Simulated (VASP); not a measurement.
Here is a VASP 6.6.1 calculation.

Contents of INCAR:

```
PREC     = Normal         # precision mode
ENCUT    = 520            # plane-wave cutoff, eV
EDIFF    = 1E-4           # SCF threshold, eV
ISMEAR   = 0              # smearing method
SIGMA    = 0.15           # smearing width, eV
LREAL    = False          # projectors in reciprocal space
LASPH    = True           # aspherical terms in the spheres
NELM     = 60             # most SCF steps
ALGO     = Fast           # electronic algorithm
ISIF     = 3              # what is computed and relaxed
LWAVE    = False          # write WAVECAR
LCHARG   = False          # write CHGCAR
GGA      = PE             # functional
IBRION   = 2              # ionic algorithm
NSW      = 24             # ionic steps
EDIFFG   = -0.08          # ionic threshold
KPAR     = 4
```

Contents of KPOINTS:

```
Automatic mesh
0
Gamma
  4 4 2
```

POSCAR

```
Na3AlO3
1.0
    3.2536865700      0.0000000000      0.0000000000
    0.0000000000      3.2960760000      0.0000000000
    0.0000000000      0.0000000000      8.0997681000
Na Al O
3 1 3
Direct
    0.0000000000      0.0000000000      0.0000000000
    0.5000000000      0.5000000000      0.2669999900
    0.5000000000      0.5000000000      0.7330000100
    0.0000000000      0.0000000000      0.5000000000
    0.5000000000      0.5000000000      0.0000000000
    0.0000000000      0.0000000000      0.3263000000
    0.0000000000      0.0000000000      0.6737000000
```

Potentials or basis: VASP PAW PBE potentials, release 64 (Na_pv, Al, O).

Command:

```bash
$ cat potpaw_PBE.64/Na_pv/POTCAR potpaw_PBE.64/Al/POTCAR potpaw_PBE.64/O/POTCAR > POTCAR
$ mpirun -np 4 vasp_std > vasp.out
```

Problem. Predict the relaxed volume.

Solution. 15.04 Å³/atom.

Problem. Predict the band gap on the k mesh.

Solution. None (metal or under the smearing width).

Forces on the atoms (eV/Å):
```
Na   0.000  0.000  0.000
Na   0.000  0.000  0.064
Na   0.000  0.000 -0.064
Al   0.000  0.000  0.000
O    0.000  0.000  0.000
O    0.000  0.000  0.047
O    0.000  0.000 -0.047
```

Caveat: the k mesh is coarse (spacing up to 0.48 Å⁻¹), so the values aren't converged; the volume moved by over 15 % at a fixed basis, so the end points are rough; the relaxation stopped at a loose force limit of 0.08 eV/Å, so its end isn't a converged minimum.

Run time: the PBE cell relaxation behind this (7 atoms in its input) took 1.8 min (wall time) on 4 MPI ranks of AMD EPYC 7R13 (Zen 3). The host was shared with other jobs, which can slow a run.
